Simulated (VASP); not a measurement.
# NbAsPt5 in VASP: single point with PBE

Aim: the single point of NbAsPt5 with PBE.

Program: VASP 6.6.1. These are calculated values, not measurements. Logs are shortened: lines on timing, memory, paths and dates and some standing lists are left out, and cuts for length are marked.

### 1 The slab as given

The cell holds a slab with vacuum, 14 atoms: a = 3.872 Å, b = 3.880 Å, c = 21.782 Å, α = 90.00°, β = 90.00°, γ = 89.49°.

The cell was built by a generator and needn't be a form met in nature.

### 2 Single point, PBE

Input file INCAR:

```
ALGO = Fast
EDIFF = 1E-6
ENCUT = 520
GGA = PE
ISIF = 2
ISMEAR = -1
LASPH = True
LCHARG = True
LELF = True
LREAL = False
LVHAR = True
LWAVE = False
NBANDS = 81
NELM = 100
PREC = Accurate
SIGMA = 0.1
```

Input file KPOINTS:

```
k-points
0
Gamma
  4 4 1
```

Input file POSCAR:

```
NbAsPt5
1.0
    3.8717870000      0.0000000000      0.0000000000
    0.0346550000      3.8798430000      0.0000000000
    0.0000000000      0.0000000000     21.7824040000
Pt As Nb
10 2 2
Direct
   -0.0032461633      0.4816751606      0.0406596535
    0.0067817189      0.4959927502      0.3655053409
    0.5086203167      0.9878940978      0.0378584017
    0.5181339573     -0.0209874472      0.3650636541
    0.0107485160      0.5141548253      0.1891666319
    0.0252316580      0.4945143399      0.5054623447
    0.4929515642      1.0070564711      0.1864200572
    0.5105213993      0.9821348441      0.5075065636
    1.0060268263      1.0014258309      0.2774236489
    0.0022176946      0.9786339293      0.5911972342
    0.0185810201      0.9714975580      0.1077036768
    0.0017623854      0.0131415111      0.4379347661
    0.4782374946      0.4660304554      0.2727979887
    0.5129104461      0.5176742976      0.5993018493
```

Potentials or basis: VASP PAW PBE potentials, release 64 (Pt, As, Nb_sv).

On the command line:

```
> cat potpaw_PBE.64/Pt/POTCAR potpaw_PBE.64/As/POTCAR potpaw_PBE.64/Nb_sv/POTCAR > POTCAR
> mpirun -np 1 vasp_std > vasp.out
```

OUTCAR:

```text
EDIFF = 1E-6
   ENCUT = 520
   GGA = PE
   ISIF = 2
   ISMEAR = -1
   LASPH = True
   LREAL = False
   NELM = 100
   PREC = Accurate

 ion  position               nearest neighbor table
   1  0.997  0.482  0.041-  11 2.40  11 2.46   3 2.70   3 2.71   3 2.74   3 2.80   5 3.24
   2  0.007  0.496  0.366-  12 2.45  12 2.55   4 2.65   9 2.71  13 2.72   4 2.74   9 2.74   4 2.77
                             4 2.81  13 2.88   6 3.05
   3  0.509  0.988  0.038-  11 2.43  11 2.49   1 2.70   1 2.71   1 2.74   1 2.80   7 3.24
   4  0.518  0.979  0.365-  12 2.46  12 2.56   2 2.65   9 2.69   2 2.74   9 2.75  13 2.76   2 2.77
                             2 2.81  13 2.83   8 3.10
   5  0.011  0.514  0.189-  11 2.51  13 2.57   7 2.69   9 2.70   7 2.70  11 2.75  13 2.76   7 2.76
                             9 2.77   7 2.82   1 3.24
   6  0.025  0.495  0.505-  12 2.38  12 2.49  10 2.65   8 2.68   8 2.72   8 2.74  10 2.74  14 2.78
                             8 2.83  14 2.85   2 3.05
   7  0.493  0.007  0.186-  11 2.52  13 2.59  11 2.66   5 2.69   5 2.70   9 2.74   5 2.76   9 2.81
                            13 2.82   5 2.82   3 3.24
   8  0.511  0.982  0.508-  12 2.44  12 2.49  10 2.64   6 2.68  10 2.68  14 2.69   6 2.72   6 2.74
                             6 2.83  14 2.88   4 3.10
   9  0.006  0.001  0.277-  13 2.58   4 2.69   5 2.70   2 2.71  13 2.71   7 2.74   2 2.74   4 2.75
                            13 2.76   5 2.77   7 2.81  13 2.93
  10  0.002  0.979  0.591-  14 2.62   8 2.64   6 2.65  14 2.66   8 2.68   6 2.74  14 2.81  14 2.90

  11  0.019  0.971  0.108-   1 2.40   3 2.43   1 2.46   3 2.49   5 2.51   7 2.52   7 2.66   5 2.75

  12  0.002  0.013  0.438-   6 2.38   8 2.44   2 2.45   4 2.46   8 2.49   6 2.49   2 2.55   4 2.56

  13  0.478  0.466  0.273-   5 2.57   9 2.58   7 2.59   9 2.71   2 2.72   9 2.76   5 2.76   4 2.76
                             7 2.82   4 2.83   2 2.88   9 2.93
  14  0.513  0.518  0.599-  10 2.62  10 2.66   8 2.69   6 2.78  10 2.81   6 2.85   8 2.88  10 2.90

  LATTYP: Found a simple monoclinic cell.
 ALAT       =     3.8717870000
 B/A-ratio  =     5.6259303521
 C/A-ratio  =     1.0021206660
 COS(beta)  =    -0.0089317062

  Lattice vectors:

 A1 = (   3.8717870000,   0.0000000000,   0.0000000000)
 A2 = (   0.0000000000,   0.0000000000,  21.7824040000)
 A3 = (  -0.0346550000,  -3.8798430000,   0.0000000000)

Analysis of symmetry for initial positions (statically):
=====================================================================
 Subroutine PRICEL returns:
 Original cell was already a primitive cell.

 Routine SETGRP: Setting up the symmetry group for a
 simple monoclinic supercell.

 Subroutine GETGRP returns: Found  1 space group operations
 (whereof  1 operations were pure point group operations)
 out of a pool of  4 trial point group operations.

The static configuration has the point symmetry C_1 .

Analysis of symmetry for dynamics (positions and initial velocities):
=====================================================================
 Subroutine PRICEL returns:
 Original cell was already a primitive cell.

 Routine SETGRP: Setting up the symmetry group for a
 simple monoclinic supercell.

 Subroutine GETGRP returns: Found  1 space group operations
 (whereof  1 operations were pure point group operations)
 out of a pool of  4 trial point group operations.

The dynamic configuration has the point symmetry C_1 .

 Subroutine INISYM returns: Found  1 space group operations
 (whereof  1 operations are pure point group operations),
 and found     1 'primitive' translations

----------------------------------------------------------------------------------------

                                     Primitive cell

  volume of cell :     327.2137

  direct lattice vectors                    reciprocal lattice vectors
     3.871787000  0.000000000  0.000000000     0.258278671 -0.002306961  0.000000000
     0.034655000  3.879843000  0.000000000     0.000000000  0.257742388  0.000000000
     0.000000000  0.000000000 21.782404000     0.000000000  0.000000000  0.045908615

  length of vectors
     3.871787000  3.879997767 21.782404000     0.258288974  0.257742388  0.045908615

[... 34 lines left out ...]

 KPOINTS: k-points

Automatic generation of k-mesh.
 Grid dimensions read from file:
 generate k-points for:    4    4    1

 Generating k-lattice:

  Cartesian coordinates                     Fractional coordinates (reciprocal lattice)
     0.064569668 -0.000576740  0.000000000     0.250000000  0.000000000  0.000000000
     0.000000000  0.064435597  0.000000000     0.000000000  0.250000000  0.000000000
     0.000000000  0.000000000  0.045908615     0.000000000  0.000000000  1.000000000

  Length of vectors
     0.064572243  0.064435597  0.045908615

  Shift w.r.t. Gamma in fractional coordinates (k-lattice)
     0.000000000  0.000000000  0.000000000

 Subroutine IBZKPT returns following result:
 ===========================================

 Found     10 irreducible k-points:

 Following reciprocal coordinates:
            Coordinates               Weight
  0.000000  0.000000  0.000000      1.000000
  0.250000  0.000000  0.000000      2.000000
  0.500000  0.000000  0.000000      1.000000
  0.000000  0.250000  0.000000      2.000000
  0.250000  0.250000  0.000000      2.000000
  0.500000  0.250000  0.000000      2.000000
 -0.250000  0.250000  0.000000      2.000000
  0.000000  0.500000  0.000000      1.000000
  0.250000  0.500000  0.000000      2.000000
  0.500000  0.500000  0.000000      1.000000
   k-points           NKPTS =     10   k-points in BZ     NKDIM =     10   number of bands    NBANDS=     81
   number of dos      NEDOS =    301   number of ions     NIONS =     14
   total plane-waves  NPLWV = 145800
   dimension x,y,z NGX =    30 NGY =   30 NGZ =  162
   dimension x,y,z NGXF=    60 NGYF=   60 NGZF=  324
   ions per type =              10   2   2
   NGX,Y,Z   is equivalent  to a cutoff of  12.88, 12.85, 12.36 a.u.
   NGXF,Y,Z  is equivalent  to a cutoff of  25.76, 25.71, 24.73 a.u.
 SYSTEM =  unknown system
   PREC   = accura    normal or accurate (medium, high low for compatibility)
   ISTART =      0    job   : 0-new  1-cont  2-samecut
   ICHARG =      2    charge: 1-file 2-atom 10-const
   ISPIN  =      1    spin polarized calculation?
   LNONCOLLINEAR =      F non collinear calculations
   LSORBIT =      F    spin-orbit coupling
   LASPH  =      T    aspherical Exc in radial PAW
   ENCUT  =  520.0 eV  38.22 Ry    6.18 a.u.   7.20  7.21 40.50*2*pi/ulx,y,z
   NELM   =    100;   NELMIN=  2; NELMDL= -5     # of ELM steps
   EDIFF  = 0.1E-05   stopping-criterion for ELM
   LREAL  =      F    real-space projection
[... 7 lines left out ...]
   TEBEG  =    0.0;   TEEND  =   0.0 temperature during run
   PSTRESS=    0.0 pullay stress
   NELECT =     136.0000    total number of electrons
   NUPDOWN=      -1.0000    fix difference up-down
   EMIN   =  10.00;   EMAX   =-10.00  energy-range for DOS
   EFERMI =   0.00;   METHOD = LEGACY
   ISMEAR =    -1;   SIGMA  =   0.10  broadening in eV -4-tet -1-fermi 0-gaus
   EFERMI_NEDOS =   21; number of points for ismear=-14 and -15
   IALGO  =     68    algorithm
   IMIX   =      4    mixing-type and parameters
     AMIX     =   0.40;   BMIX     =  1.00
     AMIX_MAG =   1.60;   BMIX_MAG =  1.00
  volume/ion in A,a.u.               =      23.37       157.72
  Fermi-wavevector in a.u.,A,eV,Ry     =   1.221736  2.308746 20.308580  1.492639
  Thomas-Fermi vector in A             =   2.356908
   LORBIT       =      0    0 simple, 1 ext, 2 COOP (PROOUT), +10 PAW based schemes
   GGA     = PE    functional components
   LHFCALC =     F    Hartree Fock is set to
   AEXX    =    0.0000 exact exchange contribution
   IVDW    =     0    specifies the selected vdW correction
   LEPSILON=     F    determine dielectric tensor
   LRPA    =     F    only Hartree local field effects (RPA)
 non-spin polarized calculation
 RMM-DIIS sequential band-by-band and
  energy-cutoff  :      520.00
  volume of cell :      327.21
 maximum number of plane-waves:      8848
 NGX is ok and might be reduce to    30
   NGX = 15   NGY = 15   NGZ = 81

 number of electron     136.0000007 magnetization

 Free energy of the ion-electron system (eV)
  ---------------------------------------------------
  ext. energy  EPLUGINS =         0.00000000
  ---------------------------------------------------
  free energy    TOTEN  =       -91.51493563 eV

  energy without entropy =      -91.25332721  energy(sigma->0) =      -91.38413142

 E-fermi :   6.1086     XC(G=0):  -9.3849

 val. band max:        6.0616525554   @ k =   0.0000   0.2500   0.0000
 cond. band min:       6.1219197002   @ k =   0.2500   0.5000   0.0000
 fundamental gap:      0.0602671447
 Fermi energy:         6.1086310628

 k-point     1 :       0.0000    0.0000    0.0000
  band No.  band energies     occupation
      1     -50.0898      2.00000
      2     -50.0813      2.00000
      3     -26.2823      2.00000
      4     -26.1901      2.00000
      5     -26.1593      2.00000
      6     -26.1413      2.00000
[... 819 lines left out ...]
     79       7.4379      0.00000
     80       7.5189      0.00000
 [bands above 80 left out]

------------------------ aborting loop because EDIFF is reached ----------------------------------------

  FORCE on cell =-STRESS in cart. coord.  units (eV):
  Direction    XX          YY          ZZ          XY          YZ          ZX
  --------------------------------------------------------------------------------------
  -------------------------------------------------------------------------------------
  Total       23.1450630     23.5048428     27.1205279     -0.9856265      1.6464935      0.8477837
  in kB      113.3280800    115.0897154    132.7936486     -4.8260467      8.0619330      4.1511098
  external PRESSURE =     120.4038147 kB  Pullay stress =       0.0000000 kB

 VOLUME and BASIS-vectors are now :
 -----------------------------------------------------------------------------
  energy-cutoff  :      520.00
  volume of cell :      327.21
      direct lattice vectors                 reciprocal lattice vectors
     3.871787000  0.000000000  0.000000000     0.258278671 -0.002306961  0.000000000
     0.034655000  3.879843000  0.000000000     0.000000000  0.257742388  0.000000000
     0.000000000  0.000000000 21.782404000     0.000000000  0.000000000  0.045908615

 POSITION                                       TOTAL-FORCE (eV/Angst)
 -----------------------------------------------------------------------------------
      3.87591      1.86882      0.88566         0.273536     -0.159419     -0.522016
      0.04345      1.92437      7.96158         0.303347     -0.312634     -0.032408
      2.00351      3.83287      0.82465        -0.154574     -0.112506     -0.210962
      2.04003      3.79841      7.95196        -1.133647      0.529794      0.086051
      0.05943      1.99484      4.12050        -1.290692     -1.095559     -1.225702
      0.11483      1.91864     11.01018        -0.548460     -0.199347      0.486305
      1.90885      0.02738      4.06068         1.193494     -0.359704     -0.785852
      2.01067      3.81053     11.05471         0.058211      0.601389     -0.188105
      0.02338      0.00553      6.04295        -0.500875     -0.363180     -0.233051
      0.04250      3.79695     12.87770         0.361035      0.726977      2.595411
      0.10561      3.76926      2.34605        -0.442533      0.646934     -0.403328
      0.00728      0.05099      9.53927         0.475843     -0.719688     -0.945872
      1.86778      1.80813      5.94220         1.443663      1.519119      1.068253
      2.00382      2.00849     13.05423        -0.038348     -0.702175      0.311275
 -----------------------------------------------------------------------------------
    total drift:                               -0.000000     -0.000021     -0.002126

  FREE ENERGIE OF THE ION-ELECTRON SYSTEM (eV)
  ---------------------------------------------------
  free  energy   TOTEN  =       -91.5149356273 eV

  energy  without entropy=      -91.2533272056  energy(sigma->0) =      -91.38413142
```

Run time: 25 min. Hardware: 1 thread of Intel Xeon Platinum 8375C at 2.90GHz (Ice Lake), shared host; peak memory 0.5 GiB.

What came out:

```yaml
Free_energy: -91.5149 eV
Largest_force: 2.719 eV/Å
Band_gap_on_the_k_mesh: none (metal or under the smearing width)
```

Forces in eV/Å, atoms in the order of the input:
```
Pt   0.274 -0.159 -0.522
Pt   0.303 -0.313 -0.032
Pt  -0.155 -0.113 -0.211
Pt  -1.134  0.530  0.086
Pt  -1.291 -1.096 -1.226
Pt  -0.548 -0.199  0.486
Pt   1.193 -0.360 -0.786
Pt   0.058  0.601 -0.188
Pt  -0.501 -0.363 -0.233
Pt   0.361  0.727  2.595
As  -0.443  0.647 -0.403
As   0.476 -0.720 -0.946
Nb   1.444  1.519  1.068
Nb  -0.038 -0.702  0.311
```

Caveat: the k mesh is coarse (spacing up to 0.41 Å⁻¹), so the values aren't converged. Spin-orbit coupling is left out, which matters for the levels of Pt.
